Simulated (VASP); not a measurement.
Calculation: PBE GGA, VASP's PBE PAW potentials (set 64) (plane waves; VASP).

VASP ran on this input.

File KPOINTS:
```
K-points
0
gamma
 15 15 15
```

### POSCAR
```
V
1
   -1.5524600000     1.5365920000     1.5171490000
    1.5524600000    -1.5365920000     1.5171490000
    1.5524600000     1.5365920000    -1.5171490000
V
1
Direct
  0.0000000000   0.0000000000   0.0000000000
```

### INCAR
```
ISMEAR = 1   ! Methfessel-Paxton
EDIFF = 1E-6
ALGO = Normal   ! blocked Davidson
LMAXMIX = 4   ! l cut-off of mixed one-centre charges
ENCUT = 400
LCHARG = .FALSE.
LREAL = .FALSE.   ! projection in real space or not
LWAVE = .FALSE.
LASPH = .TRUE.   ! aspherical one-centre terms
PREC = Accurate
SYSTEM = V
NELM = 100   ! most electronic steps
ISIF = 2   ! forces and stress, cell fixed
SIGMA = 0.1   ! width (eV)
GGA = PE   ! PBE
```

POTCAR, in this order: V_sv (PBE.64 set). Program: vasp_std.

The run wrote:

### OSZICAR
```
       N       E                     dE             d eps       ncg     rms          rms(c)
DAV:   1     0.690293509672E+02    0.69029E+02   -0.64021E+03 10282   0.117E+03
DAV:   2    -0.925538590205E+01   -0.78285E+02   -0.76613E+02 10566   0.326E+02
DAV:   3    -0.104695118524E+02   -0.12141E+01   -0.11987E+01 10828   0.472E+01
DAV:   4    -0.104768500379E+02   -0.73382E-02   -0.73364E-02 10418   0.387E+00
DAV:   5    -0.104769190681E+02   -0.69030E-04   -0.69030E-04 10666   0.376E-01    0.166E+01
DAV:   6    -0.898047723767E+01    0.14964E+01   -0.66074E+00 10284   0.372E+01    0.133E+00
DAV:   7    -0.896203301001E+01    0.18444E-01   -0.29695E-02 10314   0.288E+00    0.826E-01
DAV:   8    -0.895284798025E+01    0.91850E-02   -0.68970E-03 10428   0.132E+00    0.656E-02
DAV:   9    -0.895288733812E+01   -0.39358E-04   -0.18002E-04 10258   0.204E-01    0.324E-02
DAV:  10    -0.895288671650E+01    0.62162E-06   -0.19449E-05 10374   0.657E-02    0.408E-03
DAV:  11    -0.895288700823E+01   -0.29173E-06   -0.78911E-07  5252   0.139E-02
   1 F= -.89528870E+01 E0= -.89530763E+01  d E =0.567913E-03
```

OUTCAR:
```
------------------------ aborting loop because EDIFF is reached ----------------------------------------
  FORCE on cell =-STRESS in cart. coord.  units (eV):
  Direction    XX          YY          ZZ          XY          YZ          ZX
  --------------------------------------------------------------------------------------
  Total       -1.2920245     -1.1757846     -1.0540585      0.0000000      0.0000000      0.0000000
  in kB     -142.9927800   -130.1281128   -116.6562739      0.0000000      0.0000000      0.0000000
  external PRESSURE =    -129.9257222 kB  Pullay stress =       0.0000000 kB
  volume of cell :       14.48
      direct lattice vectors                 reciprocal lattice vectors
    -1.552460000  1.536592000  1.517149000     0.000000000  0.325395421  0.329565521
     1.552460000 -1.536592000  1.517149000     0.322069490  0.000000000  0.329565521
     1.552460000  1.536592000 -1.517149000     0.322069490  0.325395421  0.000000000
 POSITION                                       TOTAL-FORCE (eV/Angst)
 -----------------------------------------------------------------------------------
      0.00000      0.00000      0.00000        -0.000000      0.000000      0.000000
 -----------------------------------------------------------------------------------
    total drift:                                0.000000     -0.000000      0.000000
  FREE ENERGIE OF THE ION-ELECTRON SYSTEM (eV)
  ---------------------------------------------------
  free  energy   TOTEN  =        -8.9528870082 eV

  energy  without entropy=       -8.9534549209  energy(sigma->0) =       -8.95307631
```
(Selected blocks of OUTCAR.)

The compound is V in the bcc structure. The cell was not relaxed at this level, and the lattice is strained from cubic to body-centred orthorhombic (Immm). The run is not spin-polarised, so no magnetic state was tried.
